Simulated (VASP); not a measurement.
# RbSr3 (Fm-3m) in VASP: further runs, part 2 of 2

VASP 6.6.1. The steps go on from the part before.

### 3 Single point, PBEsol

This run uses another cell than the first one, of 57.59 Å³/atom.

INCAR reads:

```
ALGO = Normal ; EDIFF = 1E-7
ENCUT = 520 ; GGA = PS
ISIF = 2 ; ISMEAR = 0
LASPH = T ; LCHARG = F
LREAL = F ; LWAVE = F
NBANDS = 28 ; NELM = 60
PREC = Accurate ; SIGMA = 0.1
```

KPOINTS reads:

```
k-points
0
Gamma
  5 5 5
```

POSCAR reads:

```
RbSr3
1.0
    0.0000000000      4.8655918578      4.8655918578
    4.8655918578      0.0000000000      4.8655918578
    4.8655918578      4.8655918578      0.0000000000
Rb Sr
1 3
Direct
    0.0000000000      0.0000000000      0.0000000000
    0.5000000000      0.5000000000      0.5000000000
    0.2500000000      0.2500000000      0.2500000000
    0.7500000000      0.7500000000      0.7500000000
```

Potentials or basis: VASP PAW PBE potentials, release 64 (Rb_sv, Sr_sv).

On the command line:

```
$ cat potpaw_PBE.64/Rb_sv/POTCAR potpaw_PBE.64/Sr_sv/POTCAR > POTCAR
$ mpirun -np 1 vasp_std > vasp.out
```

OUTCAR:

```text
EDIFF = 1E-7
   ENCUT = 520
   GGA = PS
   ISIF = 2
   ISMEAR = 0
   LASPH = T
   LREAL = F
   NELM = 60
   PREC = Accurate

 ion  position               nearest neighbor table
   1  0.000  0.000  0.000-   4 4.21   4 4.21   4 4.21   3 4.21   4 4.21   3 4.21   3 4.21   3 4.21
                             2 4.87   2 4.87   2 4.87   2 4.87   2 4.87   2 4.87
   2  0.500  0.500  0.500-   3 4.21   3 4.21   3 4.21   3 4.21   4 4.21   4 4.21   4 4.21   4 4.21
                             1 4.87   1 4.87   1 4.87   1 4.87   1 4.87   1 4.87
   3  0.250  0.250  0.250-   1 4.21   1 4.21   1 4.21   1 4.21   2 4.21   2 4.21   2 4.21   2 4.21
                             4 4.87   4 4.87   4 4.87   4 4.87   4 4.87   4 4.87
   4  0.750  0.750  0.750-   2 4.21   2 4.21   2 4.21   1 4.21   2 4.21   1 4.21   1 4.21   1 4.21
                             3 4.87   3 4.87   3 4.87   3 4.87   3 4.87   3 4.87

  LATTYP: Found a face centered cubic cell.
 ALAT       =     9.7311837156

  Lattice vectors:

 A1 = (   0.0000000000,   4.8655918578,   4.8655918578)
 A2 = (   4.8655918578,   0.0000000000,   4.8655918578)
 A3 = (   4.8655918578,   4.8655918578,   0.0000000000)

Analysis of symmetry for initial positions (statically):
=====================================================================
 Subroutine PRICEL returns:
 Original cell was already a primitive cell.

 Routine SETGRP: Setting up the symmetry group for a
 face centered cubic supercell.

 Subroutine GETGRP returns: Found 48 space group operations
 (whereof 48 operations were pure point group operations)
 out of a pool of 48 trial point group operations.

The static configuration has the point symmetry O_h .

Analysis of symmetry for dynamics (positions and initial velocities):
=====================================================================
 Subroutine PRICEL returns:
 Original cell was already a primitive cell.

 Routine SETGRP: Setting up the symmetry group for a
 face centered cubic supercell.

 Subroutine GETGRP returns: Found 48 space group operations
 (whereof 48 operations were pure point group operations)
 out of a pool of 48 trial point group operations.

The dynamic configuration has the point symmetry O_h .

 Subroutine INISYM returns: Found 48 space group operations
 (whereof 48 operations are pure point group operations),
 and found     1 'primitive' translations

----------------------------------------------------------------------------------------

                                     Primitive cell

  volume of cell :     230.3759

  direct lattice vectors                    reciprocal lattice vectors
     0.000000000  4.865591858  4.865591858    -0.102762421  0.102762421  0.102762421
     4.865591858  0.000000000  4.865591858     0.102762421 -0.102762421  0.102762421
     4.865591858  4.865591858  0.000000000     0.102762421  0.102762421 -0.102762421

  length of vectors
     6.880985994  6.880985994  6.880985994     0.177989735  0.177989735  0.177989735

  position of ions in fractional coordinates (direct lattice)
     0.000000000  0.000000000  0.000000000
     0.500000000  0.500000000  0.500000000
     0.250000000  0.250000000  0.250000000
[... 32 lines left out ...]

 Found     10 irreducible k-points:

 Following reciprocal coordinates:
            Coordinates               Weight
  0.000000  0.000000  0.000000      1.000000
  0.200000  0.000000  0.000000      8.000000
  0.400000  0.000000  0.000000      8.000000
  0.200000  0.200000  0.000000      6.000000
  0.400000  0.200000  0.000000     24.000000
 -0.400000  0.200000  0.000000     24.000000
 -0.200000  0.200000  0.000000     12.000000
  0.400000  0.400000  0.000000      6.000000
 -0.400000  0.400000  0.000000     12.000000
 -0.400000  0.400000  0.200000     24.000000
   k-points           NKPTS =     10   k-points in BZ     NKDIM =     10   number of bands    NBANDS=     28
   number of dos      NEDOS =    301   number of ions     NIONS =      4
   total plane-waves  NPLWV = 157464
   dimension x,y,z NGX =    54 NGY =   54 NGZ =   54
   dimension x,y,z NGXF=   108 NGYF=  108 NGZF=  108
   ions per type =               1   3
   NGX,Y,Z   is equivalent  to a cutoff of  13.05, 13.05, 13.05 a.u.
   NGXF,Y,Z  is equivalent  to a cutoff of  26.09, 26.09, 26.09 a.u.
 SYSTEM =  unknown system
   PREC   = accura    normal or accurate (medium, high low for compatibility)
   ISTART =      0    job   : 0-new  1-cont  2-samecut
   ICHARG =      2    charge: 1-file 2-atom 10-const
   ISPIN  =      1    spin polarized calculation?
   LNONCOLLINEAR =      F non collinear calculations
   LSORBIT =      F    spin-orbit coupling
   LASPH  =      T    aspherical Exc in radial PAW
   ENCUT  =  520.0 eV  38.22 Ry    6.18 a.u.  12.79 12.79 12.79*2*pi/ulx,y,z
   NELM   =     60;   NELMIN=  2; NELMDL= -5     # of ELM steps
   EDIFF  = 0.1E-06   stopping-criterion for ELM
   LREAL  =      F    real-space projection
   EDIFFG = 0.1E-05   stopping-criterion for IOM
   NSW    =      0    number of steps for IOM
   IBRION =     -1    ionic relax: 0-MD 1-quasi-New 2-CG
   NFREE  =      0    steps in history (QN), initial steepest desc. (CG)
   ISIF   =      2    stress and relaxation
   ISYM   =      2    0-nonsym 1-usesym 2-fastsym
   POTIM  = 0.5000    time-step for ionic-motion
   TEBEG  =    0.0;   TEEND  =   0.0 temperature during run
   PSTRESS=    0.0 pullay stress
   NELECT =      39.0000    total number of electrons
   NUPDOWN=      -1.0000    fix difference up-down
   EMIN   =  10.00;   EMAX   =-10.00  energy-range for DOS
   EFERMI =   0.00;   METHOD = LEGACY
   ISMEAR =     0;   SIGMA  =   0.10  broadening in eV -4-tet -1-fermi 0-gaus
   EFERMI_NEDOS =   21; number of points for ismear=-14 and -15
   IALGO  =     38    algorithm
   IMIX   =      4    mixing-type and parameters
     AMIX     =   0.40;   BMIX     =  1.00
     AMIX_MAG =   1.60;   BMIX_MAG =  1.00
  volume/ion in A,a.u.               =      57.59       388.66
  Fermi-wavevector in a.u.,A,eV,Ry     =   0.905630  1.711392 11.159026  0.820165
  Thomas-Fermi vector in A             =   2.029221
   LORBIT       =      0    0 simple, 1 ext, 2 COOP (PROOUT), +10 PAW based schemes
   GGA     = PS    functional components
   LHFCALC =     F    Hartree Fock is set to
   AEXX    =    0.0000 exact exchange contribution
   IVDW    =     0    specifies the selected vdW correction
   LEPSILON=     F    determine dielectric tensor
   LRPA    =     F    only Hartree local field effects (RPA)
 non-spin polarized calculation
 Gauss-broadening in eV      SIGMA  =   0.10
  energy-cutoff  :      520.00
  volume of cell :      230.38
 maximum number of plane-waves:      6221
 NGX is ok and might be reduce to    54
   NGX = 25   NGY = 25   NGZ = 25

 number of electron      39.0000000 magnetization

 Free energy of the ion-electron system (eV)
  ---------------------------------------------------
  ext. energy  EPLUGINS =         0.00000000
  ---------------------------------------------------
  free energy    TOTEN  =        -6.01816534 eV

  energy without entropy =       -6.00021350  energy(sigma->0) =       -6.00918942

 E-fermi :   1.2472     XC(G=0):  -7.1802

 val. band max:        1.2151173856   @ k =  -0.4000   0.2000   0.0000
 cond. band min:       1.3251583683   @ k =   0.0000   0.0000   0.0000
 fundamental gap:      0.1100409826
 Fermi energy:         1.2472295465

 k-point     1 :       0.0000    0.0000    0.0000
  band No.  band energies     occupation
      1     -35.6068      2.00000
      2     -35.6045      2.00000
      3     -35.4327      2.00000
      4     -26.6612      2.00000
      5     -17.6010      2.00000
      6     -17.6010      2.00000
[... 299 lines left out ...]
     27       3.1133      0.00000
     28       3.4903      0.00000

------------------------ aborting loop because EDIFF is reached ----------------------------------------

  FORCE on cell =-STRESS in cart. coord.  units (eV):
  Direction    XX          YY          ZZ          XY          YZ          ZX
  --------------------------------------------------------------------------------------
  -------------------------------------------------------------------------------------
  Total        0.0621619      0.0621619      0.0621619      0.0000000      0.0000000      0.0000000
  in kB        0.4323127      0.4323127      0.4323127      0.0000000      0.0000000      0.0000000
  external PRESSURE =       0.4323127 kB  Pullay stress =       0.0000000 kB

 VOLUME and BASIS-vectors are now :
 -----------------------------------------------------------------------------
  energy-cutoff  :      520.00
  volume of cell :      230.38
      direct lattice vectors                 reciprocal lattice vectors
     0.000000000  4.865591858  4.865591858    -0.102762421  0.102762421  0.102762421
     4.865591858  0.000000000  4.865591858     0.102762421 -0.102762421  0.102762421
     4.865591858  4.865591858  0.000000000     0.102762421  0.102762421 -0.102762421

 POSITION                                       TOTAL-FORCE (eV/Angst)
 -----------------------------------------------------------------------------------
      0.00000      0.00000      0.00000         0.000000      0.000000      0.000000
      4.86559      4.86559      4.86559        -0.000000      0.000000      0.000000
      2.43280      2.43280      2.43280         0.000000      0.000000      0.000000
      7.29839      7.29839      7.29839        -0.000000     -0.000000     -0.000000
 -----------------------------------------------------------------------------------
    total drift:                                0.000000      0.000000     -0.000000

  FREE ENERGIE OF THE ION-ELECTRON SYSTEM (eV)
  ---------------------------------------------------
  free  energy   TOTEN  =        -6.0181653437 eV

  energy  without entropy=       -6.0002134996  energy(sigma->0) =       -6.00918942
```

OSZICAR:

```text
N       E                     dE             d eps       ncg     rms          rms(c)
DAV:   1     0.253759945466E+03    0.25376E+03   -0.16880E+04   560   0.115E+03
DAV:   2     0.177179276694E+02   -0.23604E+03   -0.23275E+03   684   0.268E+02
DAV:   3    -0.473128934418E+01   -0.22449E+02   -0.22274E+02   880   0.618E+01
DAV:   4    -0.595899845526E+01   -0.12277E+01   -0.12253E+01   800   0.137E+01
DAV:   5    -0.602545437927E+01   -0.66456E-01   -0.66441E-01   792   0.253E+00    0.187E+01
DAV:   6    -0.601918170243E+01    0.62727E-02   -0.43875E-02   748   0.132E+00    0.105E+01
DAV:   7    -0.601768840520E+01    0.14933E-02   -0.44164E-02   744   0.146E+00    0.480E-01
DAV:   8    -0.601806511146E+01   -0.37671E-03   -0.51657E-03   816   0.320E-01    0.118E-01
DAV:   9    -0.601813546058E+01   -0.70349E-04   -0.31090E-04   780   0.627E-02    0.637E-02
DAV:  10    -0.601816464091E+01   -0.29180E-04   -0.31668E-05   680   0.382E-02    0.228E-02
DAV:  11    -0.601816666900E+01   -0.20281E-05   -0.30504E-06   848   0.792E-03    0.912E-03
DAV:  12    -0.601816550634E+01    0.11627E-05   -0.53865E-07   672   0.451E-03    0.192E-03
DAV:  13    -0.601816540626E+01    0.10008E-06   -0.72040E-08   496   0.141E-03    0.585E-04
DAV:  14    -0.601816534372E+01    0.62545E-07   -0.94563E-09   364   0.561E-04
   1 F= -.60181653E+01 E0= -.60091894E+01  d E =-.179518E-01
```

Wall time 64 s (1 thread of Intel Xeon 6975P-C (Granite Rapids), shared host); peak memory 0.39 GiB.

Results:

```yaml
Free_energy: -6.0182 eV
Pressure: 0.0 GPa
Band_gap_on_the_k_mesh: zero (an odd number of electrons rules out a gap without spin polarisation)
```

Levels at points of the mesh, in eV from the Fermi level:
```
           k point  band 17  band 18  band 19  band 20  band 21  band 22
(0.00, 0.00, 0.00)    -3.37     0.08     0.08     0.52     0.52     0.52
```

Caveat: the PAW data sets were made with another functional, which shifts forces and pressure a little.

### 4 Single point, PBEsol

This run uses another cell than the first one, of 58.75 Å³/atom.

INCAR reads:

```
  PREC = Accurate
  ENCUT = 520
  EDIFF = 1E-6
  ISMEAR = 0
  SIGMA = 0.1
  LREAL = False
  LASPH = True
  NELM = 60
  ALGO = Normal
  ISIF = 2
  LWAVE = False
  LCHARG = False
  GGA = PS
  NBANDS = 28
```

KPOINTS reads:

```
regular mesh
0
Gamma
  5 5 5
```

POSCAR reads:

```
RbSr3
1.0
    0.0000000000      4.8978152595      4.8978152595
    4.8978152595      0.0000000000      4.8978152595
    4.8978152595      4.8978152595      0.0000000000
Rb Sr
1 3
Direct
    0.0000000000      0.0000000000      0.0000000000
    0.5000000000      0.5000000000      0.5000000000
    0.2500000000      0.2500000000      0.2500000000
    0.7500000000      0.7500000000      0.7500000000
```

On the command line:

```
$ cat potpaw_PBE.64/Rb_sv/POTCAR potpaw_PBE.64/Sr_sv/POTCAR > POTCAR
$ mpirun -np 1 vasp_std > vasp.out
```

It took 51 s on 1 thread of Intel Xeon 6975P-C (Granite Rapids), shared host; peak memory 0.4 GiB.

Results (log left out):

```yaml
Free_energy: -6.0168 eV
Pressure: -0.1 GPa
Band_gap_on_the_k_mesh: zero (an odd number of electrons rules out a gap without spin polarisation)
```

Levels at points of the mesh, in eV from the Fermi level:
```csv
k point,band 15,band 16,band 17,band 18,band 19,band 20,band 21,band 22,band 23,band 24
"(0.00, 0.00, 0.00)",-12.07,-12.07,-3.34,0.10,0.10,0.51,0.51,0.51,0.53,0.53
```

Caveat: the PAW data sets were made with another functional, which shifts forces and pressure a little.

### 5 Relaxation of cell and atoms, PBEsol

This run uses another cell than the first one, of 61.38 Å³/atom.

INCAR reads:

```
SYSTEM = RbSr3
PREC = Accurate ; ENCUT = 500
EDIFF = 1E-7 ; ISMEAR = 0
SIGMA = 0.1 ; LREAL = .FALSE.
LASPH = .TRUE. ; NELM = 120
ALGO = Normal ; ISIF = 3
LWAVE = .FALSE. ; LCHARG = .FALSE.
GGA = PS ; IBRION = 2
NSW = 60 ; EDIFFG = -0.01
GGA_COMPAT = .FALSE. ; NELMIN = 4
```

KPOINTS reads:

```
regular mesh
0
G
  5 5 5
  0 0 0
```

POSCAR reads:

```
RbSr3
1.0
    0.0000000000      4.9700000000      4.9700000000
    4.9700000000      0.0000000000      4.9700000000
    4.9700000000      4.9700000000      0.0000000000
Rb Sr
1 3
Direct
    0.0000000000      0.0000000000      0.0000000000
    0.5000000000      0.5000000000      0.5000000000
    0.2500000000      0.2500000000      0.2500000000
    0.7500000000      0.7500000000      0.7500000000
```

On the command line:

```
$ cat potpaw_PBE.64/Rb_sv/POTCAR potpaw_PBE.64/Sr_sv/POTCAR > POTCAR
$ mpirun -np 1 vasp_std > vasp.out
```

Run time: 4.9 min. Hardware: 1 thread of Intel Xeon Platinum 8259CL at 2.50GHz (Skylake/Cascade Lake), shared host; peak memory 0.43 GiB.

Results (log left out):

```yaml
Free_energy: -6.0189 eV
Relaxed_volume: 57.98 Å³/atom
Relaxed_cell: a = 6.896 Å, b = 6.896 Å, c = 6.896 Å, α = 60.00°, β = 60.00°, γ = 60.00°
Space_group_after_relaxing_to_0.1_Å: Fm-3m (No. 225)
Energy_gained_by_relaxing: 6.0 meV/atom
Ionic_steps: 3
Pressure_after_relaxing: 0.0 GPa
Band_gap_on_the_k_mesh: zero (an odd number of electrons rules out a gap without spin polarisation)
```

Step by step:
```tsv
step	energy change (eV)	largest force (eV/Å)	pressure (GPa)	volume (Å³)
1	0.0000	0.0000	-0.52	245.53
2	-0.0176	0.0000	-0.28	238.51
3	-0.0239	0.0000	-0.02	231.90
```

Final structure:
```
Rb Sr
1.0
     0.00000    4.87631    4.87631
     4.87631    0.00000    4.87631
     4.87631    4.87631    0.00000
Rb Sr
1 3
Direct
  0.00000 0.00000 0.00000
  0.50000 0.50000 0.50000
  0.25000 0.25000 0.25000
  0.75000 0.75000 0.75000
```

Levels at points of the mesh, in eV from the Fermi level:
```
           k point  band 16  band 17  band 18  band 19  band 20  band 21  band 22  band 23
(0.00, 0.00, 0.00)   -12.07    -3.36     0.08     0.08     0.52     0.52     0.52     0.54
```

Caveat: the PAW data sets were made with another functional, which shifts forces and pressure a little.

### 6 Overview

```tsv
task	cell	cutoff (eV)	gap on the mesh (eV)	pressure (GPa)
single point	a = 6.835 Å, angles 60.0°, 4 atoms	520	none	0.2
single point	a = 6.881 Å, angles 60.0°, 4 atoms	520	none	0.0
single point	a = 6.927 Å, angles 60.0°, 4 atoms	520	none	-0.1
relaxation of cell and atoms	relaxed from a = 7.029 Å, angles 60.0°, 4 atoms	500	none	0.0
```

Alike in all rows: level PBEsol; potentials or basis VASP PAW PBE potentials, release 64 (Rb_sv, Sr_sv); no spin polarisation; k mesh 5 × 5 × 5; smearing gaussian 0.1 eV.

Caveats: the PAW data sets were made with another functional, which shifts forces and pressure a little.

Absolute energies hang on the potentials; compare differences alone.
